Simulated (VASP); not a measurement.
All values below come from optB88-vdW, VASP's PBE PAW potentials (set 64) (plane waves; VASP).

Input for VASP

### INCAR
```
# general
SYSTEM   = Pd
PREC     = Accurate
ENCUT    = 520
LREAL    = .False.
LASPH    = .True.
ICHARG   = 11

# electronic loop
EDIFF    = 1E-7
NELM     = 100
ALGO     = Normal
LMAXMIX  = 4

# smearing
ISMEAR   = 0
SIGMA    = 0.05

# functional
GGA      = BO
LUSE_VDW = .True.
AGGAC    = 0.0
PARAM1   = 0.1833333333
PARAM2   = 0.22

# output
LWAVE    = .False.
LCHARG   = .False.
LORBIT   = 11
```

### POSCAR
```
Pd
1
   -0.0000000000     1.9688356046     1.9688356046
    1.9688356046     0.0000000000     1.9688356046
    1.9688356046     1.9688356046     0.0000000000
Pd
1
Direct
  0.0000000000   0.0000000000   0.0000000000
```

KPOINTS:
```
k-points along high-symmetry lines
15
Line-mode
Reciprocal
  0.000000   0.000000   0.000000 ! GAMMA
  0.500000   0.000000   0.500000 ! X

  0.500000   0.000000   0.500000 ! X
  0.625000   0.250000   0.625000 ! U

  0.375000   0.375000   0.750000 ! K
  0.000000   0.000000   0.000000 ! GAMMA

  0.000000   0.000000   0.000000 ! GAMMA
  0.500000   0.500000   0.500000 ! L

  0.500000   0.500000   0.500000 ! L
  0.500000   0.250000   0.750000 ! W

  0.500000   0.250000   0.750000 ! W
  0.500000   0.000000   0.500000 ! X
```

POTCAR, in this order: Pd (PBE.64 set). Program: vasp_std. Read from the step before: CHGCAR.

What VASP printed:

### OSZICAR
```
       N       E                     dE             d eps       ncg     rms          rms(c)
DAV:   1     0.434227623363E+02    0.43423E+02   -0.53941E+03  1636   0.103E+03
DAV:   2    -0.211618999913E+01   -0.45539E+02   -0.44137E+02  1745   0.197E+02
DAV:   3    -0.246394359582E+01   -0.34775E+00   -0.34388E+00  1911   0.201E+01
DAV:   4    -0.246582468742E+01   -0.18811E-02   -0.18806E-02  2033   0.129E+00
DAV:   5    -0.246584603843E+01   -0.21351E-04   -0.21351E-04  1925   0.107E-01
DAV:   6    -0.246584636069E+01   -0.32226E-06   -0.32192E-06  2199   0.100E-02
DAV:   7    -0.246584636535E+01   -0.46582E-08   -0.39076E-08  1824   0.763E-04
   1 F= -.24658464E+01 E0= -.24638616E+01  d E =-.396962E-02
```

File OUTCAR:
```
 val. band max:        9.2727778676   @ k =   0.5536   0.1071   0.5536

 cond. band min:       9.2974329253   @ k =   0.5446   0.0893   0.5446



 k-point     1 :       0.0000    0.0000    0.0000
  band No.  band energies     occupation
      1       2.2775      2.00000
      2       6.3958      2.00000
      3       6.3958      2.00000
      4       6.3958      2.00000
      5       7.9085      2.00000
      6       7.9085      2.00000
      7      26.5014      0.00000
      8      30.9160      0.00000
      9      30.9160      0.00000

 k-point     2 :       0.0357    0.0000    0.0357
  band No.  band energies     occupation
      1       2.3380      2.00000
      2       6.3638      2.00000
      3       6.4225      2.00000
      4       6.4225      2.00000
      5       7.8752      2.00000
      6       7.9214      2.00000
      7      26.5643      0.00000
      8      30.6849      0.00000
      9      30.8715      0.00000

 k-point     3 :       0.0714    0.0000    0.0714
  band No.  band energies     occupation
      1       2.5171      2.00000
      2       6.2705      2.00000
      3       6.5023      2.00000
      4       6.5023      2.00000
      5       7.7793      2.00000
      6       7.9595      2.00000
      7      26.7478      0.00000
      8      30.1498      0.00000
      9      30.7106      0.00000

 k-point     4 :       0.1071    0.0000    0.1071
  band No.  band energies     occupation
      1       2.8069      2.00000
      2       6.1234      2.00000
      3       6.6338      2.00000
      4       6.6338      2.00000
      5       7.6335      2.00000
      6       8.0213      2.00000
      7      27.0375      0.00000
      8      29.5428      0.00000
      9      30.3638      0.00000

 k-point     5 :       0.1429    0.0000    0.1429
  band No.  band energies     occupation
      1       3.1908      2.00000
      2       5.9336      2.00000
      3       6.8151      2.00000
      4       6.8151      2.00000
...
```

The density is held fixed in this step, so its total energy and stress have no physical meaning.

The crystal is Pd in the fcc structure, a metal without a gap: the band maximum and minimum printed above are only the levels next to the Fermi level at the sampled k-points, not band edges. It was relaxed first.
